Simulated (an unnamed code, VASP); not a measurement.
# Au (Au wire along [111], 7 atoms a period) in two plane-wave programs, part 2 of 2

One calculation is typed for both programs; each brings its own data sets. How far apart do they land? Of the first pair: The structure shown is the start of the unnamed-code relaxation below; VASP solves that cell, so the two are compared at the walk's first step.

VASP 6.6.1 and the unnamed code.

So far: The structure; the unnamed code: relaxation, PBE; VASP: single point, PBE, start cell, pair 1.

### 3. VASP: single point, PBE, start cell, pair 1 (continued)

Level of this step: PBE; plane waves and PAW (Au) (VASP).

Numbers of over 12 decimals in the logs are rounded to 6 here.

From OUTCAR (step 3):

```text
ion  position               nearest neighbor table
   1  0.500  0.500  0.000-   7 2.94   5 2.94   6 2.94   3 2.94   4 2.94   2 2.94
   2  0.349  0.417  0.333-   6 2.94   4 2.94   5 2.94   1 2.94   3 2.94
   3  0.500  0.667  0.333-   1 2.94   7 2.94   5 2.94   4 2.94   2 2.94
   4  0.651  0.417  0.333-   6 2.94   2 2.94   7 2.94   1 2.94   3 2.94
   5  0.349  0.583  0.667-   6 2.94   1 2.94   7 2.94   2 2.94   3 2.94
   6  0.500  0.333  0.667-   7 2.94   5 2.94   4 2.94   2 2.94   1 2.94
   7  0.651  0.583  0.667-   6 2.94   1 2.94   5 2.94   4 2.94   3 2.94

  LATTYP: Found a simple orthorhombic cell.
 ALAT       =     7.2053310000
 B/A-ratio  =     1.3520544719
 C/A-ratio  =     1.4152021607

 Subroutine GETGRP returns: Found  4 space group operations
 (whereof  1 operations were pure point group operations)

The static configuration has the point symmetry C_1 .
 The point group associated with its full space group is C_2h.

 Found      7 irreducible k-points:

   k-points           NKPTS =      7   k-points in BZ     NKDIM =      7   number of bands    NBANDS=     47

   dimension x,y,z NGX =    64 NGY =   70 NGZ =   48
   dimension x,y,z NGXF=   128 NGYF=  140 NGZF=   96

   ENCUT  =  400.0 eV  29.40 Ry    5.42 a.u.  15.89 16.63 11.75*2*pi/ulx,y,z

   NELECT =      77.0000    total number of electrons

 k-points in reciprocal lattice and weights: Automatic mesh
   0.00000000  0.00000000  0.00000000       0.083
   0.00000000  0.00000000  0.08333333       0.167
   0.00000000  0.00000000  0.16666667       0.167
   0.00000000  0.00000000  0.25000000       0.167
   0.00000000  0.00000000  0.33333333       0.167
   0.00000000  0.00000000  0.41666667       0.167
   0.00000000  0.00000000  0.50000000       0.083

 average (electrostatic) potential at core
       1 -75.3831       2 -74.9317       3 -74.9331       4 -74.9317       5 -74.9317
       6 -74.9330       7 -74.9317

 E-fermi :  -3.0663

 k-point     1 :       0.0000    0.0000    0.0000
  band No.  band energies     occupation
    ...
     35      -4.2227      2.00000
     36      -4.2226      2.00000
     37      -3.3388      1.99145
     38      -3.3302      1.98986
     39      -3.2672      1.96467
     40      -2.6282      0.00031
     41      -1.2985      0.00000
     42      -1.2256      0.00000
     43      -0.0048      0.00000
     44       0.8471      0.00000
    ...

 k-point     2 :       0.0000    0.0000    0.0833
  band No.  band energies     occupation
    ...
     35      -4.2238      2.00000
     36      -4.2237      2.00000
     37      -3.4752      1.99944
     38      -3.3257      1.98890
     39      -3.3171      1.98684
     40      -2.3533      0.00000
     41      -1.3334      0.00000
     42      -1.2666      0.00000
     43       0.0156      0.00000
     44       0.5763      0.00000
    ...

 k-point     3 :       0.0000    0.0000    0.1667
  band No.  band energies     occupation
    ...
     35      -4.2251      2.00000
     36      -4.2250      2.00000
     37      -3.7752      2.00000
     38      -3.2853      1.97529
     39      -3.2768      1.97075
     40      -1.8537      0.00000
     41      -1.4405      0.00000
     42      -1.3888      0.00000
     43       0.0762      0.00000
     44       0.2988      0.00000
    ...

  Total       -4.8657088     -5.0137568    -13.0785740      0.0000000      0.0248718      0.0000000
  in kB      -10.8913625    -11.2227519    -29.2749724      0.0000000      0.0556729      0.0000000
  external PRESSURE =     -17.1296956 kB  Pullay stress =       0.0000000 kB

  energy-cutoff  :      400.00
  volume of cell :      715.77
      direct lattice vectors                 reciprocal lattice vectors
     9.742000000  0.000000000  0.000000000     0.102648327  0.000000000  0.000000000
     0.000000000 10.197000000  0.000000000     0.000000000  0.098068059  0.000000000
     0.000000000  0.000000000  7.205331000     0.000000000  0.000000000  0.138786129

 POSITION                                       TOTAL-FORCE (eV/Angst)
 -----------------------------------------------------------------------------------
      4.87078      5.09831      0.00000         0.000000     -0.000000      0.000000
      3.40000      4.24916      2.40178         0.877007      0.495673      0.318618
      4.87078      6.79663      2.40178         0.000000     -1.006185      0.319637
      6.34156      4.24916      2.40178        -0.877007      0.495673      0.318618
      3.40000      5.94747      4.80355         0.877007     -0.495673     -0.318618
      4.87078      3.40000      4.80355         0.000000      1.006185     -0.319637
      6.34156      5.94747      4.80355        -0.877007     -0.495673     -0.318618
 -----------------------------------------------------------------------------------
    total drift:                               -0.000002     -0.000823     -0.000016

  FREE ENERGIE OF THE ION-ELECTRON SYSTEM (eV)
  ---------------------------------------------------
  free  energy   TOTEN  =       -14.7489669819 eV

  energy  without entropy=      -14.6918250571  energy(sigma->0) =      -14.72039602

 total charge
# of ion       s       p       d       tot
------------------------------------------
    1        0.529   0.165   8.778   9.472
    2        0.525   0.117   8.860   9.502
    3        0.526   0.117   8.858   9.501
    4        0.525   0.117   8.860   9.502
    5        0.525   0.117   8.860   9.502
    6        0.526   0.117   8.858   9.501
    7        0.525   0.117   8.860   9.502
--------------------------------------------------
tot          3.681   0.867  61.933  66.482

[... 3 further parts left out ...]
```

This run has no spin polarisation. Its electron count is odd, so without a moment it is a metal by construction.

### 4. Comparison

Known differences besides the potentials themselves: the data sets hold 133 valence electrons in the unnamed code (on its PAW soft_1 files) and 77 in VASP; the cutoff is 420 eV in the unnamed code and 400 eV in VASP. Total energies have different zeros and are not compared.

Forces (eV/Å; atoms numbered as in POSCAR):

| atom | unnamed code x, y, z | VASP x, y, z |
| --- | --- | --- |
| Au1 | 0.000, 0.000, 0.000 | 0.000, 0.000, 0.000 |
| Au2 | 0.874, 0.494, 0.317 | 0.877, 0.496, 0.319 |
| Au3 | 0.000, -1.002, 0.317 | 0.000, -1.006, 0.320 |
| Au4 | -0.874, 0.494, 0.317 | -0.877, 0.496, 0.319 |
| Au5 | 0.874, -0.494, -0.317 | 0.877, -0.496, -0.319 |
| Au6 | 0.000, 1.002, -0.317 | 0.000, 1.006, -0.320 |
| Au7 | -0.874, -0.494, -0.317 | -0.877, -0.496, -0.319 |

The forces differ by 2.3 meV/Å r.m.s., which is 0.4 % of the r.m.s. force of 0.565 eV/Å (both taken over all components).

### 5. The unnamed code: relaxation, PBE

This run makes the geometry at which the two programs are then compared. The cell compared in this pair holds 625.41 Å³, against 715.77 Å³ for the pair before.

The structure compared here is the end of the unnamed-code relaxation.

This is the run of step 2 again, met here at its other cell.

### 6. VASP: single point, PBE, cell relaxed in part, pair 2

The same cell, functional, mesh and smearing now go to VASP, with its own data sets.

File INCAR:

```
SYSTEM = Au
PREC = Accurate
ENCUT = 500
EDIFF = 1E-06
NELM = 120
ISMEAR = -1
SIGMA = 0.05
LREAL = .FALSE.
ALGO = Normal
GGA = PE
NBANDS = 47
LASPH = .TRUE.
LORBIT = 11
LWAVE = .FALSE.
LCHARG = .FALSE.
ISIF = 2
GGA_COMPAT = .FALSE.
KPAR = 2
```

File POSCAR:

```
Au
1.0
    9.7420000000      0.0000000000      0.0000000000
    0.0000000000     10.1970000000      0.0000000000
    0.0000000000      0.0000000000      6.2957291856
Au
7
Direct
    0.4999776333      0.4999816503      0.0000000000
    0.3473982742      0.4151484108      0.3324597178
    0.4999776333      0.6689696775      0.3314832633
    0.6525569924      0.4151484108      0.3324597178
    0.3473982742      0.5848148898      0.6675402822
    0.4999776333      0.3309936230      0.6685167367
    0.6525569924      0.5848148898      0.6675402822
```

File KPOINTS:

```
Automatic mesh
0
Gamma
1 1 12
0 0 0
```

The projector-augmented-wave data sets are Au (PBE family, release 64).

Launch:

```
$ mpirun -np 2 vasp_std
```

Log:

```text
[... set-up lines as in an earlier step ...]
 entering main loop
       N       E                     dE             d eps       ncg     rms          rms(c)
DAV:   1     0.511376739402E+03    0.51138E+03   -0.27583E+04   658   0.122E+03
DAV:   2     0.373303482793E+02   -0.47405E+03   -0.43803E+03   852   0.222E+02
DAV:   3    -0.154814341532E+02   -0.52812E+02   -0.50320E+02   798   0.712E+01
DAV:   4    -0.167483887362E+02   -0.12670E+01   -0.12633E+01   702   0.116E+01
[...]
DAV:  16    -0.156351445297E+02   -0.86003E-05   -0.65755E-07   448   0.248E-03    0.103E-03
DAV:  17    -0.156351487386E+02   -0.42089E-05   -0.38378E-07   462   0.132E-03    0.522E-04
DAV:  18    -0.156351492149E+02   -0.47625E-06   -0.80247E-08   443   0.663E-04
   1 F= -.15635149E+02 E0= -.15615597E+02  d E =-.391046E-01
```

Parts of OUTCAR (step 6):

```text
  Total        0.2973887      0.0720336     -0.1750557      0.0000000      0.0201577      0.0000000
  in kB        0.7618482      0.1845351     -0.4484564      0.0000000      0.0516398      0.0000000
  external PRESSURE =       0.1659756 kB  Pullay stress =       0.0000000 kB

 POSITION                                       TOTAL-FORCE (eV/Angst)
 -----------------------------------------------------------------------------------
      4.87078      5.09831      0.00000         0.000000      0.000000      0.000000
      3.38435      4.23327      2.09308         0.007327      0.004593      0.001270
      4.87078      6.82148      2.08693         0.000000     -0.008068      0.001142
      6.35721      4.23327      2.09308        -0.007327      0.004593      0.001270
      3.38435      5.96336      4.20265         0.007327     -0.004593     -0.001270
      4.87078      3.37514      4.20880         0.000000      0.008068     -0.001142
      6.35721      5.96336      4.20265        -0.007327     -0.004593     -0.001270
 -----------------------------------------------------------------------------------
    total drift:                               -0.000002      0.000000      0.000000

  FREE ENERGIE OF THE ION-ELECTRON SYSTEM (eV)
  ---------------------------------------------------
  free  energy   TOTEN  =       -15.6351492149 eV

  energy  without entropy=      -15.5960446015  energy(sigma->0) =      -15.61559691

[... 1 part as in an earlier step ...]

[... 2 further parts left out ...]
[key lines of the parts left out:]
E-fermi :  -2.6352
```

### 7. Differences

What differs besides the data sets and the points named for the pairs above, as far as they apply: the data sets hold 133 valence electrons in the unnamed code (on its PAW soft_1 files) and 77 in VASP; the cutoff is 420 eV in the unnamed code and 500 eV in VASP; the unnamed code's pressure holds a Pulay correction, VASP's none. Total energies have different zeros and are not compared.

The two programs side by side:

| quantity | unnamed code | VASP | difference |
| --- | --- | --- | --- |
| pressure (GPa) | 0.05 | 0.02 | +0.04 |

The largest component of a force difference here is 9 meV/Å.

### 8. Summary of results

```yaml
r_m_s_force_difference_single_point_pbe_start_cell_pair_1: 0.40 % of the r.m.s. force
difference_in_pressure_single_point_pbe_cell_relaxed_in_part_pair_2: 0.037 GPa
```

In words: The r.m.s. force difference is 0.40 % of the r.m.s. force (single point, PBE, start cell, pair 1), within the 3 % picked in this series as the mark of a large difference. The data sets hold unlike numbers of valence electrons (133 in the unnamed code and 77 in VASP), so part of the differences may come from the potentials. Such differences can come from data sets, numerical settings and the points named under the comparisons, not from the functional's error against experiment.

[Lines on the potential files, build, host, timing and source positions are cut from VASP's logs without a mark.]

[Logs are printed without paths, hosts, clocks, repeated set-up lines and the standing remarks that a program may print on its own settings, such as how far it seeks lower states.]

[Hosts, paths, dates, database ids (printed as entryN), source tags and the programs' standing remarks are cut or masked in the printed files.]

[VASP runs that did not converge can be left out without a line of their own.]
